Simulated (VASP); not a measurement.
# LiV (Pm-3m) in VASP: single point with PBEsol

Aim: the single point of LiV with PBEsol.

Everything below comes from runs of VASP 6.6.1. Logs are shortened: lines on timing, memory, paths and dates and some standing lists are left out, and cuts for length are marked.

**1. The structure**

Symmetry: Pm-3m, No. 221, cubic system. The conventional cell has a = 3.272 Å, b = 3.272 Å, c = 3.272 Å, α = 90.00°, β = 90.00°, γ = 90.00°. Li (site symmetry m-3m) has 8 V at 2.83 Å as nearest neighbours. V (site symmetry m-3m) has 8 Li at 2.83 Å as nearest neighbours.

The cell was built by a generator and needn't be a form met in nature.

**2. Single point, PBEsol**

Contents of INCAR:

```
SYSTEM = LiV
  ALGO = Normal
  EDIFF = 1E-6
  ENCUT = 520
  GGA = PS
  ISIF = 2
  ISMEAR = 0
  LASPH = .TRUE.
  LCHARG = .FALSE.
  LREAL = .FALSE.
  LWAVE = .FALSE.
  NBANDS = 15
  NELM = 100
  PREC = Accurate
  SIGMA = 0.1
```

Contents of KPOINTS:

```
k-points
0
G
  6 6 6
  0 0 0
```

Contents of POSCAR:

```
LiV
1.0
    3.2718800000      0.0000000000      0.0000000000
    0.0000000000      3.2718800000      0.0000000000
    0.0000000000      0.0000000000      3.2718800000
Li V
1 1
Direct
    0.0000000000      0.0000000000      0.0000000000
    0.5000000000      0.5000000000      0.5000000000
```

Potentials or basis: VASP PAW PBE potentials, release 64 (Li_sv, V_sv).

Started as:

```console
$ cat potpaw_PBE.64/Li_sv/POTCAR potpaw_PBE.64/V_sv/POTCAR > POTCAR
$ mpirun -np 1 vasp_std > vasp.out
```

OUTCAR:

```text
SYSTEM = LiV
   EDIFF = 1E-6
   ENCUT = 520
   GGA = PS
   ISIF = 2
   ISMEAR = 0
   LASPH = .TRUE.
   LREAL = .FALSE.
   NELM = 100
   PREC = Accurate

 ion  position               nearest neighbor table
   1  0.000  0.000  0.000-
   2  0.500  0.500  0.500-

  LATTYP: Found a simple cubic cell.
 ALAT       =     3.2718800000

  Lattice vectors:

 A1 = (   3.2718800000,   0.0000000000,   0.0000000000)
 A2 = (   0.0000000000,   3.2718800000,   0.0000000000)
 A3 = (   0.0000000000,   0.0000000000,   3.2718800000)

Analysis of symmetry for initial positions (statically):
=====================================================================
 Subroutine PRICEL returns:
 Original cell was already a primitive cell.

 Routine SETGRP: Setting up the symmetry group for a
 simple cubic supercell.

 Subroutine GETGRP returns: Found 48 space group operations
 (whereof 48 operations were pure point group operations)
 out of a pool of 48 trial point group operations.

The static configuration has the point symmetry O_h .

Analysis of symmetry for dynamics (positions and initial velocities):
=====================================================================
 Subroutine PRICEL returns:
 Original cell was already a primitive cell.

 Routine SETGRP: Setting up the symmetry group for a
 simple cubic supercell.

 Subroutine GETGRP returns: Found 48 space group operations
 (whereof 48 operations were pure point group operations)
 out of a pool of 48 trial point group operations.

The dynamic configuration has the point symmetry O_h .

 Subroutine INISYM returns: Found 48 space group operations
 (whereof 48 operations are pure point group operations),
 and found     1 'primitive' translations

----------------------------------------------------------------------------------------

                                     Primitive cell

  volume of cell :      35.0261

  direct lattice vectors                    reciprocal lattice vectors
     3.271880000  0.000000000  0.000000000     0.305634681  0.000000000  0.000000000
     0.000000000  3.271880000  0.000000000     0.000000000  0.305634681  0.000000000
     0.000000000  0.000000000  3.271880000     0.000000000  0.000000000  0.305634681

  length of vectors
     3.271880000  3.271880000  3.271880000     0.305634681  0.305634681  0.305634681

  position of ions in fractional coordinates (direct lattice)
     0.000000000  0.000000000  0.000000000
     0.500000000  0.500000000  0.500000000

  ion indices of the primitive-cell ions
   primitive index   ion index
[... 79 lines left out ...]
   PSTRESS=    0.0 pullay stress
   NELECT =      16.0000    total number of electrons
   NUPDOWN=      -1.0000    fix difference up-down
   EMIN   =  10.00;   EMAX   =-10.00  energy-range for DOS
   EFERMI =   0.00;   METHOD = LEGACY
   ISMEAR =     0;   SIGMA  =   0.10  broadening in eV -4-tet -1-fermi 0-gaus
   EFERMI_NEDOS =   21; number of points for ismear=-14 and -15
   IALGO  =     38    algorithm
   IMIX   =      4    mixing-type and parameters
     AMIX     =   0.40;   BMIX     =  1.00
     AMIX_MAG =   1.60;   BMIX_MAG =  1.00
  volume/ion in A,a.u.               =      17.51       118.18
  Fermi-wavevector in a.u.,A,eV,Ry     =   1.260813  2.382592 21.628505  1.589650
  Thomas-Fermi vector in A             =   2.394304
   LORBIT       =      0    0 simple, 1 ext, 2 COOP (PROOUT), +10 PAW based schemes
   GGA     = PS    functional components
   LHFCALC =     F    Hartree Fock is set to
   AEXX    =    0.0000 exact exchange contribution
   IVDW    =     0    specifies the selected vdW correction
   LEPSILON=     F    determine dielectric tensor
   LRPA    =     F    only Hartree local field effects (RPA)
 non-spin polarized calculation
 Gauss-broadening in eV      SIGMA  =   0.10
  energy-cutoff  :      520.00
  volume of cell :       35.03
 maximum number of plane-waves:       968
   NGX = 13   NGY = 13   NGZ = 13

 number of electron      15.9999989 magnetization

 Free energy of the ion-electron system (eV)
  ---------------------------------------------------
  ext. energy  EPLUGINS =         0.00000000
  ---------------------------------------------------
  free energy    TOTEN  =        -9.33294191 eV

  energy without entropy =       -9.32370521  energy(sigma->0) =       -9.32832356

 E-fermi :   3.6013     XC(G=0):  -9.6834

 val. band max:        3.5636280973   @ k =   0.3333   0.3333   0.0000
 cond. band min:       3.6957268703   @ k =   0.5000   0.3333   0.0000
 fundamental gap:      0.1320987730
 Fermi energy:         3.6013078391

 k-point     1 :       0.0000    0.0000    0.0000
  band No.  band energies     occupation
      1     -60.5767      2.00000
      2     -40.4859      2.00000
      3     -34.4689      2.00000
      4     -34.4689      2.00000
      5     -34.4689      2.00000
      6      -1.1518      2.00000
      7       2.8285      2.00000
      8       2.8285      2.00000
      9       4.6853      0.00000
     10       4.6853      0.00000
     11       4.6853      0.00000
     12      10.6477      0.00000
     13      10.6477      0.00000
     14      10.6477      0.00000
[... 329 lines left out ...]
      2     -40.4756      2.00000
      3     -34.5171      2.00000
      4     -34.5171      2.00000
      5     -34.5171      2.00000
      6       2.4335      2.00000
      7       2.4335      2.00000
      8       2.4335      2.00000
      9       5.2036      0.00000
     10       5.2036      0.00000
     11       8.3615      0.00000
     12       8.3615      0.00000
     13       8.3615      0.00000
     14      10.5801      0.00000
     15      10.5801      0.00000

------------------------ aborting loop because EDIFF is reached ----------------------------------------

  FORCE on cell =-STRESS in cart. coord.  units (eV):
  Direction    XX          YY          ZZ          XY          YZ          ZX
  --------------------------------------------------------------------------------------
  -------------------------------------------------------------------------------------
  Total       -3.1029720     -3.1029720     -3.1029720      0.0000000      0.0000000      0.0000000
  in kB     -141.9372338   -141.9372338   -141.9372338      0.0000000      0.0000000      0.0000000
  external PRESSURE =    -141.9372338 kB  Pullay stress =       0.0000000 kB

 VOLUME and BASIS-vectors are now :
 -----------------------------------------------------------------------------
  energy-cutoff  :      520.00
  volume of cell :       35.03
      direct lattice vectors                 reciprocal lattice vectors
     3.271880000  0.000000000  0.000000000     0.305634681  0.000000000  0.000000000
     0.000000000  3.271880000  0.000000000     0.000000000  0.305634681  0.000000000
     0.000000000  0.000000000  3.271880000     0.000000000  0.000000000  0.305634681

 POSITION                                       TOTAL-FORCE (eV/Angst)
 -----------------------------------------------------------------------------------
      0.00000      0.00000      0.00000         0.000000      0.000000      0.000000
      1.63594      1.63594      1.63594         0.000000      0.000000      0.000000
 -----------------------------------------------------------------------------------
    total drift:                                0.000000      0.000000     -0.000000

  FREE ENERGIE OF THE ION-ELECTRON SYSTEM (eV)
  ---------------------------------------------------
  free  energy   TOTEN  =        -9.3329419137 eV

  energy  without entropy=       -9.3237052061  energy(sigma->0) =       -9.32832356
```

OSZICAR:

```text
N       E                     dE             d eps       ncg     rms          rms(c)
DAV:   1     0.138513517820E+03    0.13851E+03   -0.88558E+03   608   0.109E+03
DAV:   2    -0.939345602562E+01   -0.14791E+03   -0.14363E+03   621   0.323E+02
DAV:   3    -0.125014714203E+02   -0.31080E+01   -0.30788E+01   776   0.539E+01
DAV:   4    -0.126415159065E+02   -0.14004E+00   -0.13994E+00   808   0.966E+00
DAV:   5    -0.126435401515E+02   -0.20242E-02   -0.20241E-02   792   0.110E+00    0.133E+01
DAV:   6    -0.109338754284E+02    0.17097E+01   -0.13868E+01   650   0.438E+01    0.110E+01
DAV:   7    -0.938110735603E+01    0.15528E+01   -0.52463E+00   615   0.250E+01    0.180E+00
DAV:   8    -0.933644463426E+01    0.44663E-01   -0.75222E-02   705   0.270E+00    0.915E-01
DAV:   9    -0.933301623174E+01    0.34284E-02   -0.57909E-03   687   0.873E-01    0.126E-01
DAV:  10    -0.933294609044E+01    0.70141E-04   -0.38791E-04   829   0.168E-01    0.464E-02
DAV:  11    -0.933294426611E+01    0.18243E-05   -0.57648E-05   671   0.756E-02    0.127E-02
DAV:  12    -0.933294213264E+01    0.21335E-05   -0.31977E-06   685   0.212E-02    0.256E-03
DAV:  13    -0.933294191373E+01    0.21891E-06   -0.80073E-08   356   0.267E-03
   1 F= -.93329419E+01 E0= -.93283236E+01  d E =-.923671E-02
```

stdout:

```text
POSCAR found type information on POSCAR LiV
 POSCAR found :  2 types and       2 ions
 scaLAPACK will be used
 -----------------------------------------------------------------------------
|                                                                             |
|                                                                             |
|     You enforced a specific xc type in the INCAR file but a different       |
|     I HOPE YOU KNOW WHAT YOU ARE DOING!                                     |
|                                                                             |
 -----------------------------------------------------------------------------

 LDA part: xc-table for (Slater+PW92), standard interpolation
 POSCAR, INCAR and KPOINTS ok, starting setup
 FFT: planning ... GRIDC
 FFT: planning ... GRID_SOFT
 FFT: planning ... GRID
 WAVECAR not read
 entering main loop
```

It took 3.1 s on 1 thread of Intel Xeon 6975P-C (Granite Rapids), shared host; peak memory 0.14 GiB.

What came out:

```
Free energy            : -9.3329 eV
Band gap on the k mesh : none (metal or under the smearing width)
```

Caveat: the cutoff is under 1.25 times the usual one of these potentials, so pressure, stress and relaxed cells hold a basis-set (Pulay) error; the PAW data sets were made with another functional, which shifts forces and pressure a little.
